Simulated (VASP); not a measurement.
# Zr15NbBr in VASP: single point with PBE

Aim: the single point of Zr15NbBr with PBE.

All numbers are computed with VASP 6.6.1; they aren't measurements. Logs are shortened: lines on timing, memory, paths and dates and some standing lists are left out, and cuts for length are marked.

## (1) The cell of the first run

The cell holds a slab with vacuum, 17 atoms: a = 6.460 Å, b = 6.460 Å, c = 24.505 Å, α = 90.00°, β = 90.00°, γ = 60.00°.

## (2) Single point, PBE

Input file INCAR:

```
SYSTEM = Zr15NbBr
ALGO = Normal
DIPOL = 0.5 0.5 0.479
EDIFF = 1E-6
ENCUT = 520
GGA = PE
IDIPOL = 3
ISIF = 2
ISMEAR = -1
KPAR = 4
LASPH = .True.
LCHARG = .False.
LDIPOL = .True.
LREAL = Auto
LWAVE = .False.
NBANDS = 114
NELM = 60
PREC = Accurate
SIGMA = 0.05
```

Input file KPOINTS:

```
k-points
0
Gamma
  6 6 1
  0 0 0
```

Input file POSCAR:

```
Zr15NbBr
1.0
    6.4600000000      0.0000000000      0.0000000000
    3.2300000000      5.5945241084      0.0000000000
    0.0000000000      0.0000000000     24.5050000000
Br Nb Zr
1 1 15
Direct
    0.3334693001      0.3333304596      0.7095580483
    0.0001220076     -0.0000046327      0.6114508081
    0.5054504605     -0.0110582342      0.6247883908
   -0.0110860334      0.5055073449      0.6247929969
    0.5054758959      0.5055618796      0.6247850032
    0.8298766649      0.3403035105      0.5183579405
    0.3333310608      0.3333339223      0.5269511633
    0.8298929637      0.8298639811      0.5183709679
    0.3403689828      0.8298294429      0.5183428421
    0.0000000000      0.0000000000      0.4115486640
    0.5000000000      0.0000000000      0.4115486640
    0.0000000000      0.5000000000      0.4115486640
    0.5000000000      0.5000000000      0.4115486640
    0.8333333330      0.3333333330      0.3060599880
    0.3333333330      0.3333333330      0.3060599880
    0.8333333330      0.8333333330      0.3060599880
    0.3333333330      0.8333333330      0.3060599880
```

Potentials or basis: VASP PAW PBE potentials, release 64 (Br, Nb_sv, Zr_sv).

On the command line:

```console
cat potpaw_PBE.64/Br/POTCAR potpaw_PBE.64/Nb_sv/POTCAR potpaw_PBE.64/Zr_sv/POTCAR > POTCAR
mpirun -np 4 vasp_std > vasp.out
```

OUTCAR:

```text
SYSTEM = Zr15NbBr
   EDIFF = 1E-6
   ENCUT = 520
   GGA = PE
   ISIF = 2
   ISMEAR = -1
   LASPH = .True.
   LREAL = Auto
   NELM = 60
   PREC = Accurate

 ion  position               nearest neighbor table
   1  0.333  0.333  0.710-   5 2.83   3 2.83   4 2.83
   2  0.000  1.000  0.611-   8 2.97   6 2.97   9 2.97   3 3.25   5 3.25   4 3.25   4 3.25   5 3.25
                             3 3.25
   3  0.505  0.989  0.625-   1 2.83   7 3.08   5 3.12   4 3.12   9 3.18   8 3.18   2 3.25   2 3.25
                             4 3.34   5 3.34
   4  0.989  0.506  0.625-   1 2.83   7 3.08   5 3.12   3 3.12   6 3.18   8 3.18   2 3.25   2 3.25
                             3 3.34   5 3.34
   5  0.505  0.506  0.625-   1 2.83   7 3.08   3 3.12   4 3.12   9 3.18   6 3.18   2 3.25   2 3.25
                             4 3.34   3 3.34
   6  0.830  0.340  0.518-   2 2.97   9 3.16   8 3.16   4 3.18   5 3.18  12 3.20  13 3.20  10 3.24
                             7 3.24   7 3.24   8 3.30   9 3.30
   7  0.333  0.333  0.527-   5 3.08   3 3.08   4 3.08   6 3.24   8 3.24   9 3.24   8 3.24   9 3.24
                             6 3.24  12 3.39  11 3.39  13 3.39
   8  0.830  0.830  0.518-   2 2.97   9 3.16   6 3.16   4 3.18   3 3.18  12 3.20  11 3.20  10 3.24
                             7 3.24   7 3.24   6 3.30   9 3.30
   9  0.340  0.830  0.518-   2 2.97   6 3.16   8 3.16   3 3.18   5 3.18  11 3.20  13 3.20  10 3.24
                             7 3.24   7 3.24   8 3.30   6 3.30
  10  0.000  0.000  0.412-  14 3.19  17 3.19  16 3.19  12 3.23  12 3.23  13 3.23  13 3.23  11 3.23
                            11 3.23   9 3.24   6 3.24   8 3.24
  11  0.500  0.000  0.412-  15 3.19  16 3.19  17 3.19   9 3.20   8 3.20  13 3.23  12 3.23  13 3.23
                            12 3.23  10 3.23  10 3.23   7 3.39
  12  0.000  0.500  0.412-  16 3.19  15 3.19  14 3.19   6 3.20   8 3.20  10 3.23  10 3.23  11 3.23
                            11 3.23  13 3.23  13 3.23   7 3.39
  13  0.500  0.500  0.412-  17 3.19  14 3.19  15 3.19   9 3.20   6 3.20  11 3.23  10 3.23  11 3.23
                            10 3.23  12 3.23  12 3.23   7 3.39
  14  0.833  0.333  0.306-  10 3.19  13 3.19  12 3.19  16 3.23  16 3.23  17 3.23  17 3.23  15 3.23
                            15 3.23
  15  0.333  0.333  0.306-  11 3.19  12 3.19  13 3.19  17 3.23  16 3.23  17 3.23  16 3.23  14 3.23
                            14 3.23
  16  0.833  0.833  0.306-  12 3.19  11 3.19  10 3.19  14 3.23  14 3.23  15 3.23  15 3.23  17 3.23
                            17 3.23
  17  0.333  0.833  0.306-  13 3.19  10 3.19  11 3.19  15 3.23  14 3.23  15 3.23  14 3.23  16 3.23
                            16 3.23

  LATTYP: Found a hexagonal cell.
 ALAT       =     6.4600000000
 C/A-ratio  =     3.7933436533

  Lattice vectors:

 A1 = (  -3.2300000000,  -5.5945241084,   0.0000000000)
 A2 = (   6.4600000000,   0.0000000000,   0.0000000000)
 A3 = (   0.0000000000,   0.0000000000,  24.5050000000)

Analysis of symmetry for initial positions (statically):
=====================================================================
 Subroutine PRICEL returns:
 Original cell was already a primitive cell.

 Routine SETGRP: Setting up the symmetry group for a
 hexagonal supercell.

 Subroutine GETGRP returns: Found  1 space group operations
 (whereof  1 operations were pure point group operations)
 out of a pool of 24 trial point group operations.

The static configuration has the point symmetry C_1 .

Analysis of symmetry for dynamics (positions and initial velocities):
=====================================================================
 Subroutine PRICEL returns:
 Original cell was already a primitive cell.

 Routine SETGRP: Setting up the symmetry group for a
 hexagonal supercell.

 Subroutine GETGRP returns: Found  1 space group operations
 (whereof  1 operations were pure point group operations)
 out of a pool of 24 trial point group operations.

The dynamic configuration has the point symmetry C_1 .

 Subroutine INISYM returns: Found  1 space group operations
 (whereof  1 operations are pure point group operations),
 and found     1 'primitive' translations

----------------------------------------------------------------------------------------

                                     Primitive cell

  volume of cell :     885.6260

  direct lattice vectors                    reciprocal lattice vectors
     6.460000000  0.000000000  0.000000000     0.154798762 -0.089373107  0.000000000
     3.230000000  5.594524108  0.000000000     0.000000000  0.178746213  0.000000000
     0.000000000  0.000000000 24.505000000     0.000000000  0.000000000  0.040807998

  length of vectors
[... 58 lines left out ...]

  Shift w.r.t. Gamma in fractional coordinates (k-lattice)
     0.000000000  0.000000000  0.000000000

 Subroutine IBZKPT returns following result:
 ===========================================

 Found     20 irreducible k-points:

 Following reciprocal coordinates:
            Coordinates               Weight
  0.000000  0.000000  0.000000      1.000000
  0.166667 -0.000000  0.000000      2.000000
  0.166667  0.166667  0.000000      2.000000
  0.000000  0.166667  0.000000      2.000000
  0.333333  0.000000  0.000000      2.000000
  0.333333  0.333333  0.000000      2.000000
[... 12 lines left out ...]
  0.500000 -0.333333  0.000000      2.000000
 -0.333333  0.333333  0.000000      2.000000
   k-points           NKPTS =     20   k-points in BZ     NKDIM =     20   number of bands    NBANDS=    114
   number of dos      NEDOS =    301   number of ions     NIONS =     17
   total plane-waves  NPLWV = 442368
   dimension x,y,z NGX =    48 NGY =   48 NGZ =  192
   dimension x,y,z NGXF=    96 NGYF=   96 NGZF=  384
   ions per type =               1   1  15
   NGX,Y,Z   is equivalent  to a cutoff of  12.35, 12.35, 13.03 a.u.
   NGXF,Y,Z  is equivalent  to a cutoff of  24.71, 24.71, 26.05 a.u.
 SYSTEM =  Zr15NbBr
   PREC   = accura    normal or accurate (medium, high low for compatibility)
   ISTART =      0    job   : 0-new  1-cont  2-samecut
   ICHARG =      2    charge: 1-file 2-atom 10-const
   ISPIN  =      1    spin polarized calculation?
   LNONCOLLINEAR =      F non collinear calculations
   LSORBIT =      F    spin-orbit coupling
   LASPH  =      T    aspherical Exc in radial PAW
   ENCUT  =  520.0 eV  38.22 Ry    6.18 a.u.  12.01 12.01 45.56*2*pi/ulx,y,z
   NELM   =     60;   NELMIN=  2; NELMDL= -5     # of ELM steps
   EDIFF  = 0.1E-05   stopping-criterion for ELM
   LREAL  =      T    real-space projection
   EDIFFG = 0.1E-04   stopping-criterion for IOM
   NSW    =      0    number of steps for IOM
   IBRION =     -1    ionic relax: 0-MD 1-quasi-New 2-CG
   NFREE  =      0    steps in history (QN), initial steepest desc. (CG)
   ISIF   =      2    stress and relaxation
   ISYM   =      2    0-nonsym 1-usesym 2-fastsym
   POTIM  = 0.5000    time-step for ionic-motion
   TEBEG  =    0.0;   TEEND  =   0.0 temperature during run
   PSTRESS=    0.0 pullay stress
   NELECT =     200.0000    total number of electrons
   NUPDOWN=      -1.0000    fix difference up-down
   EMIN   =  10.00;   EMAX   =-10.00  energy-range for DOS
   EFERMI =   0.00;   METHOD = LEGACY
   ISMEAR =    -1;   SIGMA  =   0.05  broadening in eV -4-tet -1-fermi 0-gaus
   EFERMI_NEDOS =   21; number of points for ismear=-14 and -15
   IALGO  =     38    algorithm
   IMIX   =      4    mixing-type and parameters
     AMIX     =   0.40;   BMIX     =  1.00
     AMIX_MAG =   1.60;   BMIX_MAG =  1.00
  volume/ion in A,a.u.               =      52.10       351.56
  Fermi-wavevector in a.u.,A,eV,Ry     =   0.996938  1.883939 13.522624  0.993885
  Thomas-Fermi vector in A             =   2.129060
   LORBIT       =      0    0 simple, 1 ext, 2 COOP (PROOUT), +10 PAW based schemes
   GGA     = PE    functional components
   LHFCALC =     F    Hartree Fock is set to
   AEXX    =    0.0000 exact exchange contribution
   IVDW    =     0    specifies the selected vdW correction
   LEPSILON=     F    determine dielectric tensor
   LRPA    =     F    only Hartree local field effects (RPA)
 non-spin polarized calculation
  energy-cutoff  :      520.00
  volume of cell :      885.63
 maximum number of plane-waves:     23893
   NGX = 25   NGY = 25   NGZ = 91

 dipolmoment           0.000000      0.000000      0.024143 electrons x Angstroem

 number of electron     199.9999999 magnetization

 dipolmoment           0.000000      0.000000     -0.019584 electrons x Angstroem

 Free energy of the ion-electron system (eV)
  ---------------------------------------------------
  ext. energy  EPLUGINS =         0.00000000
  ---------------------------------------------------
  free energy    TOTEN  =      -134.71455990 eV

  energy without entropy =     -134.47107457  energy(sigma->0) =     -134.59281723

 E-fermi :   1.6986     XC(G=0):  -5.7156

 val. band max:        1.6912263737   @ k =   0.3333  -0.1667   0.0000
 cond. band min:       1.7022477019   @ k =   0.3333   0.3333   0.0000
 fundamental gap:      0.0110213283
 Fermi energy:         1.6985743037

 k-point     1 :       0.0000    0.0000    0.0000
  band No.  band energies     occupation
      1     -53.1208      2.00000
      2     -47.3524      2.00000
      3     -47.3347      2.00000
      4     -47.2680      2.00000
      5     -47.2680      2.00000
      6     -47.2632      2.00000
[... 2289 lines left out ...]
    111       2.0857      0.00087
    112       2.1469      0.00026
 [bands above 112 left out]

------------------------ aborting loop because EDIFF is reached ----------------------------------------

 vacuum level on the upper side and lower side of the slab       (xc-potential included)        -0.235        -0.140

  FORCE on cell =-STRESS in cart. coord.  units (eV):
  Direction    XX          YY          ZZ          XY          YZ          ZX
  --------------------------------------------------------------------------------------
  -------------------------------------------------------------------------------------
  Total       -9.8069806     -9.8085878     -7.8712415      0.0038738      0.0000071     -0.0045608
  in kB      -17.7417119    -17.7446196    -14.2397855      0.0070080      0.0000129     -0.0082509
  external PRESSURE =     -16.5753723 kB  Pullay stress =       0.0000000 kB

 VOLUME and BASIS-vectors are now :
 -----------------------------------------------------------------------------
  energy-cutoff  :      520.00
  volume of cell :      885.63
      direct lattice vectors                 reciprocal lattice vectors
     6.460000000  0.000000000  0.000000000     0.154798762 -0.089373107  0.000000000
     3.230000000  5.594524108  0.000000000     0.000000000  0.178746213  0.000000000
     0.000000000  0.000000000 24.505000000     0.000000000  0.000000000  0.040807998

 POSITION                                       TOTAL-FORCE (eV/Angst)
 -----------------------------------------------------------------------------------
      3.23087      1.86483     17.38772         0.000140      0.000045     -0.018505
      3.23077      5.59450     14.98360         0.001588     -0.000034     -1.354469
      6.45949      5.53266     15.31044        -0.000461      0.103570      0.102503
      8.02117      2.82807     15.31055         0.089604     -0.052121      0.102662
      4.89834      2.82838     15.31036        -0.089943     -0.051504      0.102173
      6.46018      1.90384     12.70236        -0.000495     -0.373458      0.397086
[... 9 lines left out ...]
      8.07500      4.66210      7.50000         0.031522      0.018312      0.500996
      4.84500      4.66210      7.50000        -0.031669      0.018187      0.500709
 -----------------------------------------------------------------------------------
    total drift:                                0.001405     -0.000052     -0.019419

  FREE ENERGIE OF THE ION-ELECTRON SYSTEM (eV)
  ---------------------------------------------------
  free  energy   TOTEN  =      -134.7145599012 eV

  energy  without entropy=     -134.4710745663  energy(sigma->0) =     -134.59281723

 vacuum level on the upper side and lower side of the slab         5.620         5.737
```

It took 64 min on 4 MPI ranks of Intel Xeon Platinum 8488C (Sapphire Rapids), shared host; peak memory 1.7 GiB.

Results:

```yaml
Free_energy: -134.7146 eV
Largest_force: 1.354 eV/Å
Band_gap_on_the_k_mesh: zero (band 100 reaches 2.25 eV, above the bottom of band 101 at 1.27 eV)
```

Forces in eV/Å, atoms in the order of the input:
```
Br   0.000  0.000 -0.019
Nb   0.002  0.000 -1.354
Zr   0.000  0.104  0.103
Zr   0.090 -0.052  0.103
Zr  -0.090 -0.052  0.102
Zr   0.000 -0.373  0.397
Zr   0.000  0.000 -0.080
Zr   0.323  0.187  0.397
Zr  -0.323  0.186  0.397
Zr   0.000  0.000 -0.865
Zr   0.000  0.056 -0.430
Zr   0.048 -0.028 -0.429
Zr  -0.049 -0.028 -0.430
Zr   0.000 -0.036  0.501
Zr   0.000  0.000  0.606
Zr   0.032  0.018  0.501
Zr  -0.032  0.018  0.501
```

Levels at points of the mesh, in eV from the Fermi level:
```tsv
k point	band 96	band 97	band 98	band 99	band 100	band 101	band 102	band 103	band 104	band 105
(0.00, 0.00, 0.00)	0.09	0.09	0.35	0.55	0.55	0.57	0.63	0.64	0.65	0.82
(0.50, 0.00, 0.00)	-0.55	-0.42	-0.33	-0.32	-0.22	-0.13	-0.09	-0.05	0.03	0.14
(0.50, 0.50, 0.00)	-0.54	-0.42	-0.33	-0.32	-0.22	-0.13	-0.09	-0.05	0.03	0.14
(0.00, 0.50, 0.00)	-0.54	-0.42	-0.33	-0.32	-0.22	-0.13	-0.09	-0.05	0.03	0.14
```
